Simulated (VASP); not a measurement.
Method: revPBE GGA, VASP's PBE PAW potentials (set 64) (plane waves; VASP).

VASP ran on this input.

**INCAR**
```
# general
SYSTEM   =  MnSb
PREC     =  Accurate
ENCUT    =  520
LREAL    =  .False.
LASPH    =  .True.

# electronic loop
EDIFF    =  1E-7   # SCF stop (eV)
NELM     =  100   # most electronic steps
ALGO     =  Normal
LMAXMIX  =  4   # l cut-off of mixed one-centre charges

# smearing
ISMEAR   =  1   # Methfessel-Paxton
SIGMA    =  0.1   # width (eV)

# functional
GGA      =  RE   # revPBE

# spin
ISPIN    =  2   # spin-polarised
MAGMOM   =  2*3.4 2*-0.1

# ions
IBRION   =  2   # conjugate gradients
NSW      =  30   # most ionic steps
ISIF     =  4   # ions and shape, fixed volume
EDIFFG   =  -0.01   # ionic stop

# output
LWAVE    =  .False.
LCHARG   =  .False.
LORBIT   =  10
```

File POSCAR:
```
MnSb
1.0
  2.0508503792  -3.5521771378   0.0000000000
  2.0508503792   3.5521771378   0.0000000000
  0.0000000000   0.0000000000   5.5979503193
Mn Sb
2 2
Direct
  0.0000000000   0.0000000000   0.5000000000
  0.0000000000   0.0000000000   0.0000000000
  0.3333330000   0.6666670000   0.2500000000
  0.6666670000   0.3333330000   0.7500000000
```

### KPOINTS
```
Automatic mesh
0
Gamma
9 9 6
0 0 0
```

POTCAR, in this order: Mn_pv Sb (PBE.64 set). Program: vasp_std.

Output

OSZICAR:
```
       N       E                     dE             d eps       ncg     rms          rms(c)
DAV:   1     0.305678634782E+03    0.30568E+03   -0.19193E+04  5504   0.144E+03
DAV:   2    -0.960780207609E+01   -0.31529E+03   -0.30536E+03  4949   0.390E+02
DAV:   3    -0.263636052711E+02   -0.16756E+02   -0.16175E+02  5937   0.961E+01
DAV:   4    -0.267559268574E+02   -0.39232E+00   -0.39118E+00  5323   0.140E+01
DAV:   5    -0.267636131884E+02   -0.76863E-02   -0.76837E-02  5668   0.236E+00    0.146E+01
DAV:   6    -0.280141170875E+02   -0.12505E+01   -0.33300E+01  5176   0.563E+01    0.192E+01
DAV:   7    -0.250049387850E+02    0.30092E+01   -0.12934E+01  5043   0.391E+01    0.623E+00
DAV:   8    -0.251098873023E+02   -0.10495E+00   -0.73126E-01  5041   0.485E+00    0.283E+00
DAV:   9    -0.250991059877E+02    0.10781E-01   -0.19792E-01  5148   0.379E+00    0.121E+00
DAV:  10    -0.251027169365E+02   -0.36109E-02   -0.16943E-02  5185   0.101E+00    0.734E-01
DAV:  11    -0.251037825534E+02   -0.10656E-02   -0.22785E-03  5505   0.413E-01    0.365E-01
DAV:  12    -0.251041352930E+02   -0.35274E-03   -0.11676E-03  5483   0.288E-01    0.142E-01
DAV:  13    -0.251041556025E+02   -0.20309E-04   -0.13648E-04  5184   0.822E-02    0.941E-02
DAV:  14    -0.251041757936E+02   -0.20191E-04   -0.95313E-05  5115   0.790E-02    0.294E-02
DAV:  15    -0.251041754549E+02    0.33868E-06   -0.46126E-06  5004   0.145E-02    0.112E-02
DAV:  16    -0.251041743027E+02    0.11522E-05   -0.57287E-07  5155   0.491E-03    0.359E-03
DAV:  17    -0.251041745874E+02   -0.28471E-06   -0.15636E-07  3557   0.215E-03    0.237E-03
DAV:  18    -0.251041748978E+02   -0.31041E-06   -0.43325E-08  2567   0.116E-03    0.550E-04
DAV:  19    -0.251041749339E+02   -0.36112E-07   -0.53108E-09  2436   0.525E-04
   1 F= -.25104175E+02 E0= -.25104416E+02  d E =-.251042E+02  mag=     6.4199
       N       E                     dE             d eps       ncg     rms          rms(c)
DAV:   1    -0.251043393932E+02   -0.16450E-03   -0.44307E-03  4903   0.513E-01    0.867E-02
DAV:   2    -0.251042485953E+02    0.90798E-04   -0.21080E-04  5510   0.144E-01    0.507E-02
DAV:   3    -0.251042218191E+02    0.26776E-04   -0.11193E-04  5298   0.118E-01    0.430E-02
DAV:   4    -0.251042066772E+02    0.15142E-04   -0.35824E-05  5412   0.561E-02    0.113E-02
DAV:   5    -0.251042079953E+02   -0.13181E-05   -0.25389E-06  5073   0.116E-02    0.438E-03
DAV:   6    -0.251042073126E+02    0.68272E-06   -0.22859E-07  3865   0.388E-03    0.228E-03
DAV:   7    -0.251042067248E+02    0.58777E-06   -0.74475E-08  2425   0.266E-03    0.928E-04
DAV:   8    -0.251042066438E+02    0.81001E-07   -0.13549E-08  2418   0.990E-04
   2 F= -.25104207E+02 E0= -.25104443E+02  d E =-.317099E-04  mag=     6.4206
```

**OUTCAR**
```
------------------------ aborting loop because EDIFF is reached ----------------------------------------
  FORCE on cell =-STRESS in cart. coord.  units (eV):
  Direction    XX          YY          ZZ          XY          YZ          ZX
  --------------------------------------------------------------------------------------
  Total        0.9144073      0.9144074      0.9510687     -0.0000000     -0.0000000      0.0000000
  in kB       17.9623291     17.9623300     18.6824936     -0.0000000     -0.0000000      0.0000000
  external PRESSURE =      18.2023842 kB  Pullay stress =       0.0000000 kB
  volume of cell :       81.56
      direct lattice vectors                 reciprocal lattice vectors
     2.050254483 -3.551145017  0.000000000     0.243872165 -0.140799657 -0.000000000
     2.050254483  3.551145017  0.000000000     0.243872165  0.140799657 -0.000000000
     0.000000000  0.000000000  5.601204823    -0.000000000  0.000000000  0.178533018
 POSITION                                       TOTAL-FORCE (eV/Angst)
 -----------------------------------------------------------------------------------
      4.10051      0.00000      2.80060         0.000000     -0.000000      0.000000
      4.10051      0.00000      0.00000        -0.000000      0.000000      0.000000
      2.05025      1.18372      1.40030         0.000000      0.000000     -0.000000
      2.05025     -1.18372      4.20090        -0.000000     -0.000000     -0.000000
 -----------------------------------------------------------------------------------
    total drift:                               -0.000000     -0.000000     -0.000000
  FREE ENERGIE OF THE ION-ELECTRON SYSTEM (eV)
  ---------------------------------------------------
  free  energy   TOTEN  =       -25.1042066438 eV

  energy  without entropy=      -25.1049158911  energy(sigma->0) =      -25.10444306

 total charge

# of ion       s       p       d       tot
------------------------------------------
    1        0.282   6.229   5.062  11.573
    2        0.282   6.229   5.062  11.573
    3        1.131   1.285   0.048   2.464
    4        1.131   1.285   0.048   2.464
--------------------------------------------------
tot          2.826  15.028  10.221  28.075

 magnetization (x)

# of ion       s       p       d       tot
------------------------------------------
    1        0.034   0.028   3.205   3.267
    2        0.034   0.028   3.205   3.267
    3        0.006  -0.144   0.006  -0.131
    4        0.006  -0.144   0.006  -0.131
--------------------------------------------------
tot          0.081  -0.232   6.422   6.271

 reached required accuracy - stopping structural energy minimisation
```
(Selected blocks of OUTCAR.)

CONTCAR:
```
MnSb
   1.00000000000000
     2.0502544828433558   -3.5511450167991052    0.0000000000000000
     2.0502544828433558    3.5511450167991052    0.0000000000000000
     0.0000000000000000    0.0000000000000000    5.6012048226820896
  Mn              Sb
     2     2
Direct
     1.0000000000000000    1.0000000000000000    0.5000000000000000
     1.0000000000000000    1.0000000000000000    0.0000000000000000
     0.3333330000000032    0.6666669999999968    0.2500000000000000
     0.6666669999999968    0.3333330000000032    0.7500000000000000
```

The compound is MnSb in the NiAs type structure. This cell is one point of a volume scan, at 0.97 of the reference volume. Symmetry was kept, so distortions that lower it aren't found.
